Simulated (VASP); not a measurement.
Output of a VASP run:

OSZICAR:
```
       N       E                     dE             d eps       ncg     rms          rms(c)
DAV:   1     0.326008267611E+03    0.32601E+03   -0.19015E+04 13392   0.146E+03
DAV:   2    -0.109708436756E+02   -0.33698E+03   -0.32494E+03 12539   0.415E+02
DAV:   3    -0.305035252160E+02   -0.19533E+02   -0.18941E+02 14809   0.105E+02
DAV:   4    -0.309535100604E+02   -0.44998E+00   -0.44830E+00 13508   0.150E+01
DAV:   5    -0.309594381400E+02   -0.59281E-02   -0.59255E-02 14445   0.203E+00    0.175E+01
DAV:   6    -0.323387903688E+02   -0.13794E+01   -0.43622E+01 13044   0.664E+01    0.222E+01
DAV:   7    -0.281309732571E+02    0.42078E+01   -0.17717E+01 12644   0.465E+01    0.528E+00
DAV:   8    -0.282535098037E+02   -0.12254E+00   -0.11825E+00 12766   0.577E+00    0.309E+00
DAV:   9    -0.282517846987E+02    0.17251E-02   -0.19667E-01 13199   0.376E+00    0.131E+00
DAV:  10    -0.282546064584E+02   -0.28218E-02   -0.25106E-02 13238   0.104E+00    0.749E-01
DAV:  11    -0.282552566204E+02   -0.65016E-03   -0.65201E-03 13787   0.702E-01    0.259E-01
DAV:  12    -0.282553050373E+02   -0.48417E-04   -0.83818E-04 14467   0.236E-01    0.660E-02
DAV:  13    -0.282552953290E+02    0.97083E-05   -0.11052E-04 13533   0.673E-02    0.224E-02
DAV:  14    -0.282552950854E+02    0.24361E-06   -0.20835E-05 13694   0.366E-02    0.865E-03
DAV:  15    -0.282552936448E+02    0.14406E-05   -0.17853E-06 12777   0.106E-02    0.449E-03
DAV:  16    -0.282552930464E+02    0.59842E-06   -0.36247E-07 11666   0.430E-03    0.176E-03
DAV:  17    -0.282552929212E+02    0.12518E-06   -0.41035E-08  6383   0.163E-03    0.892E-04
DAV:  18    -0.282552929791E+02   -0.57873E-07   -0.16124E-08  6337   0.116E-03
   1 F= -.28255293E+02 E0= -.28255291E+02  d E =-.520955E-05  mag=     5.9163
```

File OUTCAR:
```
------------------------ aborting loop because EDIFF is reached ----------------------------------------
  FORCE on cell =-STRESS in cart. coord.  units (eV):
  Direction    XX          YY          ZZ          XY          YZ          ZX
  --------------------------------------------------------------------------------------
  Total        0.0251250     -1.1803557     -0.2760470      0.0000000     -0.0000000      0.0000000
  in kB        0.6175307    -29.0111681     -6.7847736      0.0000000     -0.0000000      0.0000000
  external PRESSURE =     -11.7261370 kB  Pullay stress =       0.0000000 kB
  volume of cell :       65.19
      direct lattice vectors                 reciprocal lattice vectors
     1.823137603 -3.252499480  0.000000000     0.274252475 -0.153727926  0.000000000
     1.823137603  3.252499480  0.000000000     0.274252475  0.153727926  0.000000000
     0.000000000  0.000000000  5.496567682     0.000000000  0.000000000  0.181931718
 POSITION                                       TOTAL-FORCE (eV/Angst)
 -----------------------------------------------------------------------------------
      0.00000      0.00000      2.74828        -0.000000      0.000000      0.000000
      0.00000      0.00000      0.00000         0.000000      0.000000      0.000000
      1.82314      1.08417      1.37414         0.000000      0.149750      0.000000
      1.82314     -1.08417      4.12243         0.000000     -0.149750      0.000000
 -----------------------------------------------------------------------------------
    total drift:                                0.000000      0.000000      0.000000
  FREE ENERGIE OF THE ION-ELECTRON SYSTEM (eV)
  ---------------------------------------------------
  free  energy   TOTEN  =       -28.2552929791 eV

  energy  without entropy=      -28.2552877695  energy(sigma->0) =      -28.25529124

 total charge

# of ion       s       p       d       tot
------------------------------------------
    1        0.290   6.260   5.093  11.642
    2        0.290   6.260   5.093  11.642
    3        1.221   1.523   0.057   2.801
    4        1.221   1.523   0.057   2.801
--------------------------------------------------
tot          3.021  15.566  10.300  28.886

 magnetization (x)

# of ion       s       p       d       tot
------------------------------------------
    1        0.033   0.025   2.968   3.026
    2        0.033   0.025   2.968   3.026
    3        0.004  -0.135   0.008  -0.123
    4        0.004  -0.135   0.008  -0.123
--------------------------------------------------
tot          0.074  -0.220   5.952   5.806
```
(Selected blocks of OUTCAR.)

File POSCAR:
```
MnAs
1
    1.8231376028    -3.2524994797     0.0000000000
    1.8231376028     3.2524994797     0.0000000000
    0.0000000000     0.0000000000     5.4965676819
Mn As
2 2
Direct
  0.0000000000   0.0000000000   0.5000000000
  0.0000000000   0.0000000000   0.0000000000
  0.3333330000   0.6666670000   0.2500000000
  0.6666670000   0.3333330000   0.7500000000
```

### Question
Write an INCAR and KPOINTS that could have produced this output.

### Answer
This is not unique; one that fits is the input of the run itself, PBE GGA, plane waves, VASP's PBE PAW potentials (set 64).

### INCAR
```
LMAXMIX = 4
LORBIT = 10
ISPIN = 2   # spin-polarised
GGA = PE
SYSTEM = MnAs
LCHARG = F
ISMEAR = 1
ALGO = Normal
ISIF = 2
NELM = 100
PREC = Accurate
SIGMA = 0.1   # width (eV)
LASPH = T   # aspherical one-centre terms
LREAL = F   # projection in real space or not
ENCUT = 480   # plane-wave cut-off (eV)
EDIFF = 1E-7
LWAVE = F
MAGMOM = 2*2.9 2*-0.1
```

KPOINTS:
```
Automatic mesh
0
Gamma
10 10 6
0 0 0
```

POTCAR, in this order: Mn_pv As (PBE.64 set). Program: vasp_std.

The compound is MnAs in the NiAs type structure. This cell was strained or had an atom moved on purpose.
